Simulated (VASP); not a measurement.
Crystal: HfGe.

```
Hf Ge
1.0
     0.00000    3.49205    3.49205
     3.49205    0.00000    3.49205
     3.49205    3.49205    0.00000
Hf Ge
2 2
Direct
  0.25000 0.25000 0.25000
  0.00000 0.00000 0.00000
  0.50000 0.50000 0.50000
  0.75000 0.75000 0.75000
```

The cell was built by a generator and needn't be a form met in nature.

| Item | Value |
| --- | --- |
| Program | VASP 6.6.1 |
| Task | relaxation of cell and atoms |
| Functional | PBE |
| Potentials or basis | VASP PAW PBE potentials, release 64 (Hf_pv, Ge_d) |
| Cutoff | 520 eV |
| k mesh | 5 × 5 × 5 |
| Occupations | gaussian, width 0.15 eV |
| Spin | no spin polarisation |

At the start: pressure -6.8 GPa; volume 21.29 Å³/atom.

**Question.** How do energy, volume and symmetry change on relaxing?

**Answer.** Over 4 steps the energy falls by 36.5 meV/atom and the volume is 19.91 Å³/atom (-6.5 %); space group Fd-3m (No. 227, to 0.05 Å).

The path:
```tsv
step	energy change (eV)	largest force (eV/Å)	pressure (GPa)	volume (Å³)
1	0.0000	0.0000	-6.79	85.17
2	-0.0982	0.0000	5.25	74.53
3	-0.1528	0.0000	1.85	78.30
4	-0.1458	0.0000	0.29	79.64
```

Final structure:
```cif
data_structure
_symmetry_space_group_name_H-M 'P 1'
_symmetry_Int_Tables_number 1
_cell_length_a 4.8294
_cell_length_b 4.8294
_cell_length_c 4.8294
_cell_angle_alpha 60.000
_cell_angle_beta 60.000
_cell_angle_gamma 60.000
_cell_volume 79.64
loop_
_atom_site_label
_atom_site_type_symbol
_atom_site_fract_x
_atom_site_fract_y
_atom_site_fract_z
_atom_site_occupancy
Hf1 Hf 0.25000 0.25000 0.25000 1
Hf2 Hf 0.00000 0.00000 0.00000 1
Ge1 Ge 0.50000 0.50000 0.50000 1
Ge2 Ge 0.75000 0.75000 0.75000 1
```

Timing: the PBE cell relaxation behind this (4 atoms in its input) took 57 s on one MPI rank of Intel Xeon Platinum 8259CL (Skylake/Cascade Lake). Command: `mpirun -np 1 vasp_std > vasp.out`. The host was shared with other jobs, which can slow a run.
